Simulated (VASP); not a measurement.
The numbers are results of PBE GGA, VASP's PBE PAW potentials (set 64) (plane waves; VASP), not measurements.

VASP input:

### POSCAR
```
AlB2
1
    1.5031607221    -2.6035502790    -0.0000000000
    1.5031607221     2.6035502790     0.0000000000
    0.0000000000     0.0000000000     3.2922172008
Al B
1 2
Direct
  0.0000000000   1.0000000000   0.0000000000
  0.3333330000   0.6666670000   0.5000000000
  0.6666670000   0.3333330000   0.5000000000
```

**KPOINTS**
```
K-points
0
G
  13 13 10
0 0 0
```

### INCAR
```
SYSTEM = AlB2
PREC = Accurate; ENCUT = 520; LREAL = F
LASPH = T
EDIFF = 1E-7; NELM = 100; ALGO = Normal
ISMEAR = -5
GGA = PE
ISIF = 2
LWAVE = F; LCHARG = T; LORBIT = 11
NEDOS = 601
LEFG = T
```

POTCAR, in this order: Al B (PBE.64 set). Program: vasp_std.

The run wrote:

OUTCAR:
```
 ion  position               nearest neighbor table
   1  0.000  0.000  0.000-   2 2.39   3 2.39   2 2.39   3 2.39   3 2.39   3 2.39   2 2.39   2 2.39
                             3 2.39   3 2.39   2 2.39   2 2.39
   2  0.333  0.667  0.500-   3 1.74   3 1.74   3 1.74   1 2.39   1 2.39   1 2.39   1 2.39   1 2.39
                             1 2.39
   3  0.667  0.333  0.500-   2 1.74   2 1.74   2 1.74   1 2.39   1 2.39   1 2.39   1 2.39   1 2.39
                             1 2.39
  LATTYP: Found a hexagonal cell.
 ALAT       =     3.0063210427
 C/A-ratio  =     1.0950983458
 Subroutine PRICEL returns:
 Original cell was already a primitive cell.
 Subroutine GETGRP returns: Found 24 space group operations
The static configuration has the point symmetry D_6h.
The dynamic configuration has the point symmetry D_6h.
 Subroutine INISYM returns: Found 24 space group operations
 Subroutine IBZKPT returns following result:
 Found    126 irreducible k-points:

 Following reciprocal coordinates:
            Coordinates               Weight
  0.000000  0.000000  0.000000      1.000000
  0.076923  0.000000  0.000000      6.000000
  0.153846  0.000000  0.000000      6.000000
  0.230769  0.000000  0.000000      6.000000
  0.307692  0.000000  0.000000      6.000000
  0.384615 -0.000000  0.000000      6.000000
  0.461538 -0.000000  0.000000      6.000000
  0.076923  0.076923  0.000000      6.000000
  0.153846  0.076923  0.000000     12.000000
  0.230769  0.076923  0.000000     12.000000
  0.307692  0.076923  0.000000     12.000000
  0.384615  0.076923  0.000000     12.000000
  0.461538  0.076923  0.000000      6.000000
  0.153846  0.153846  0.000000      6.000000
  0.230769  0.153846  0.000000     12.000000
  0.307692  0.153846  0.000000     12.000000
  0.384615  0.153846  0.000000     12.000000
  0.230769  0.230769  0.000000      6.000000
  0.307692  0.230769  0.000000     12.000000
...
```

**OSZICAR**
```
       N       E                     dE             d eps       ncg     rms          rms(c)
DAV:   1     0.656878605813E+01    0.65688E+01   -0.38918E+03  2128   0.872E+02
DAV:   2    -0.185460508281E+02   -0.25115E+02   -0.24608E+02  2896   0.124E+02
DAV:   3    -0.188428147287E+02   -0.29676E+00   -0.29594E+00  2736   0.164E+01
DAV:   4    -0.188438585225E+02   -0.10438E-02   -0.10775E-02  3264   0.747E-01
DAV:   5    -0.188438595289E+02   -0.10064E-05   -0.92235E-06  2744   0.130E-02    0.552E+00
DAV:   6    -0.174743214001E+02    0.13695E+01   -0.30716E+00  2280   0.103E+01    0.256E+00
DAV:   7    -0.172870900810E+02    0.18723E+00   -0.95755E-01  2704   0.574E+00    0.898E-01
DAV:   8    -0.172844787326E+02    0.26113E-02   -0.14015E-02  2200   0.132E+00    0.172E-01
DAV:   9    -0.172844408559E+02    0.37877E-04   -0.12426E-03  2896   0.224E-01    0.676E-02
DAV:  10    -0.172844279505E+02    0.12905E-04   -0.26837E-05  2648   0.481E-02    0.192E-02
DAV:  11    -0.172844248956E+02    0.30549E-05   -0.19336E-06  2920   0.129E-02    0.425E-03
DAV:  12    -0.172844246825E+02    0.21314E-06   -0.24571E-08  1968   0.159E-03    0.138E-03
DAV:  13    -0.172844246012E+02    0.81314E-07   -0.36895E-09  1624   0.639E-04
   1 F= -.17284425E+02 E0= -.17284425E+02  d E =0.000000E+00
```

File OUTCAR:
```
------------------------ aborting loop because EDIFF is reached ----------------------------------------
  FORCE on cell =-STRESS in cart. coord.  units (eV):
  Direction    XX          YY          ZZ          XY          YZ          ZX
  --------------------------------------------------------------------------------------
  Total        0.0917320      0.0917320     -0.2641463      0.0000000     -0.0000000      0.0000000
  in kB        5.7035013      5.7034993    -16.4234796      0.0000000     -0.0000000      0.0000000
  external PRESSURE =      -1.6721597 kB  Pullay stress =       0.0000000 kB
  volume of cell :       25.77
      direct lattice vectors                 reciprocal lattice vectors
     1.503160722 -2.603550279  0.000000000     0.332632428 -0.192045456  0.000000000
     1.503160722  2.603550279  0.000000000     0.332632428  0.192045456  0.000000000
     0.000000000  0.000000000  3.292217201     0.000000000  0.000000000  0.303746666
 POSITION                                       TOTAL-FORCE (eV/Angst)
 -----------------------------------------------------------------------------------
      0.00000      0.00000      0.00000        -0.000000      0.000000      0.000000
      1.50316      0.86785      1.64611        -0.000000      0.000000      0.000000
      1.50316     -0.86785      1.64611         0.000000     -0.000000      0.000000
 -----------------------------------------------------------------------------------
    total drift:                                0.000000     -0.000000      0.000000
  FREE ENERGIE OF THE ION-ELECTRON SYSTEM (eV)
  ---------------------------------------------------
  free  energy   TOTEN  =       -17.2844246012 eV

  energy  without entropy=      -17.2844246012  energy(sigma->0) =      -17.28442460

 total charge

# of ion       s       p       d       tot
------------------------------------------
    1        0.356   0.346   0.000   0.702
    2        0.673   1.336   0.000   2.010
    3        0.673   1.336   0.000   2.010
--------------------------------------------------
tot          1.703   3.019   0.000   4.722
```
(Selected blocks of OUTCAR.)

For a metal the tetrahedron method with Blöchl corrections gives inexact stress and forces.

The compound is AlB2 in the AlB2 type structure. It was relaxed first. The electron count is odd and the run is not spin-polarised, which forces a metal.
